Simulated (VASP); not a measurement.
Computed with PBE GGA, VASP's PBE PAW potentials (set 64) (plane waves; VASP).

VASP ran on this input.

### INCAR
```
ALGO  =  Normal
EDIFF  =  1E-6
ENCUT  =  400
GGA  =  PE
ISMEAR  =  0
LASPH  =  .TRUE.
LCHARG  =  .FALSE.
LMAXMIX  =  6
LREAL  =  .FALSE.
LWAVE  =  .TRUE.
NELM  =  100
PREC  =  Accurate
SIGMA  =  0.05
SYSTEM  =  RbGdSe2
```

POSCAR:
```
RbGdSe2
1
    2.1398906693     1.2354666003     7.9888338976
   -2.1398906693     1.2354666003     7.9888338976
    0.0000000000    -2.4709332006     7.9888338976
Rb Gd Se
1 1 2
Direct
  1.0000000000   0.0000000000   0.0000000000
  0.5000000000   0.5000000000   0.5000000000
  0.7676226251   0.7676226251   0.7676226251
  0.2323773749   0.2323773749   0.2323773749
```

KPOINTS:
```
K-points
0
Gamma
  4 4 4
0 0 0
```

POTCAR, in this order: Rb_sv Gd_3 Se (PBE.64 set). Program: vasp_std.

The resulting files:

**OUTCAR**
```
 ion  position               nearest neighbor table
   1  0.000  0.000  0.000-   3 3.46   3 3.46   4 3.46   4 3.46   3 3.46   4 3.46   2 4.70   2 4.70
                             2 4.70   2 4.70   2 4.70   2 4.70
   2  0.500  0.500  0.500-   4 2.93   4 2.93   3 2.93   3 2.93   4 2.93   3 2.93   1 4.70   1 4.70
                             1 4.70   1 4.70   1 4.70   1 4.70
   3  0.768  0.768  0.768-   2 2.93   2 2.93   2 2.93   1 3.46   1 3.46   1 3.46
   4  0.232  0.232  0.232-   2 2.93   2 2.93   2 2.93   1 3.46   1 3.46   1 3.46
  LATTYP: Found a trigonal (rhomboedric) cell.
 ALAT       =     8.3622351582
 COS(alpha) =     0.8690310074
 Subroutine PRICEL returns:
 Original cell was already a primitive cell.
 Subroutine GETGRP returns: Found 12 space group operations
The static configuration has the point symmetry D_3d.
The dynamic configuration has the point symmetry D_3d.
 Subroutine INISYM returns: Found 12 space group operations
 Subroutine IBZKPT returns following result:
 Found     13 irreducible k-points:

 Following reciprocal coordinates:
            Coordinates               Weight
  0.000000  0.000000  0.000000      1.000000
  0.250000  0.000000  0.000000      6.000000
  0.500000  0.000000  0.000000      3.000000
  0.250000  0.250000  0.000000      6.000000
  0.500000  0.250000  0.000000     12.000000
 -0.250000  0.250000  0.000000      6.000000
  0.500000  0.500000  0.000000      3.000000
  0.250000  0.250000  0.250000      2.000000
  0.500000  0.250000  0.250000      6.000000
 -0.250000  0.250000  0.250000      6.000000
  0.500000  0.500000  0.250000      6.000000
 -0.250000  0.500000  0.250000      6.000000
  0.500000  0.500000  0.500000      1.000000
   k-points           NKPTS =     13   k-points in BZ     NKDIM =     13   number of bands    NBANDS=     19
   number of dos      NEDOS =    301   number of ions     NIONS =      4
   total plane-waves  NPLWV = 175616
   dimension x,y,z NGX =    56 NGY =   56 NGZ =   56
   dimension x,y,z NGXF=   112 NGYF=  112 NGZF=  112
   ions per type =               1   1   2
...
```

OSZICAR:
```
       N       E                     dE             d eps       ncg     rms          rms(c)
DAV:   1     0.142739483256E+03    0.14274E+03   -0.11664E+04   494   0.112E+03
DAV:   2    -0.104190292369E+02   -0.15316E+03   -0.14910E+03   656   0.247E+02
DAV:   3    -0.200059913764E+02   -0.95870E+01   -0.95344E+01   702   0.550E+01
DAV:   4    -0.202255988515E+02   -0.21961E+00   -0.21928E+00   686   0.802E+00
DAV:   5    -0.202303476412E+02   -0.47488E-02   -0.47483E-02   696   0.987E-01    0.221E+01
DAV:   6    -0.195367314523E+02    0.69362E+00   -0.18101E+00   542   0.529E+00    0.149E+01
DAV:   7    -0.195103067715E+02    0.26425E-01   -0.12501E+00   597   0.505E+00    0.120E+00
DAV:   8    -0.194811043340E+02    0.29202E-01   -0.23583E-01   594   0.234E+00    0.325E-01
DAV:   9    -0.194829669493E+02   -0.18626E-02   -0.13188E-02   605   0.640E-01    0.320E-01
DAV:  10    -0.194833340780E+02   -0.36713E-03   -0.88357E-04   653   0.154E-01    0.100E-01
DAV:  11    -0.194838259150E+02   -0.49184E-03   -0.58315E-04   518   0.143E-01    0.698E-02
DAV:  12    -0.194838708811E+02   -0.44966E-04   -0.60867E-05   610   0.426E-02    0.468E-02
DAV:  13    -0.194838807524E+02   -0.98713E-05   -0.29704E-05   590   0.291E-02    0.113E-02
DAV:  14    -0.194838811061E+02   -0.35366E-06   -0.12684E-06   461   0.645E-03
   1 F= -.19483881E+02 E0= -.19483881E+02  d E =-.614480E-13
```

File OUTCAR:
```
------------------------ aborting loop because EDIFF is reached ----------------------------------------
  FORCE on cell =-STRESS in cart. coord.  units (eV):
  Direction    XX          YY          ZZ          XY          YZ          ZX
  --------------------------------------------------------------------------------------
  Total        0.0909207      0.0909207      0.0483307      0.0000000     -0.0000000      0.0000000
  in kB        1.1495191      1.1495194      0.6110500      0.0000000     -0.0000000      0.0000000
  external PRESSURE =       0.9700295 kB  Pullay stress =       0.0000000 kB
  volume of cell :      126.72
      direct lattice vectors                 reciprocal lattice vectors
     2.139890669  1.235466600  7.988833898     0.233656797  0.134901799  0.041724905
    -2.139890669  1.235466600  7.988833898    -0.233656797  0.134901799  0.041724905
     0.000000000 -2.470933201  7.988833898     0.000000000 -0.269803597  0.041724905
 POSITION                                       TOTAL-FORCE (eV/Angst)
 -----------------------------------------------------------------------------------
      0.00000      0.00000      0.00000         0.000000     -0.000000      0.000000
      0.00000      0.00000     11.98325         0.000000     -0.000000      0.000000
      0.00000      0.00000     18.39723         0.000000      0.000000      0.008368
      0.00000      0.00000      5.56927         0.000000     -0.000000     -0.008368
 -----------------------------------------------------------------------------------
    total drift:                               -0.000000     -0.000000      0.000000
  FREE ENERGIE OF THE ION-ELECTRON SYSTEM (eV)
  ---------------------------------------------------
  free  energy   TOTEN  =       -19.4838811061 eV

  energy  without entropy=      -19.4838811061  energy(sigma->0) =      -19.48388111
```
(Selected blocks of OUTCAR.)

The 4f electrons are frozen in the core of the lanthanide potential, so 4f levels, which can set the real gap, and their magnetism are missing.

The structure comes from a computed database's RbGdSe2 entry (R-3m); how it stands against other phases isn't given here. It was relaxed first. The k-mesh is coarse (spacing up to 0.43 per Å, 2π included), so the numbers may not be converged in it.
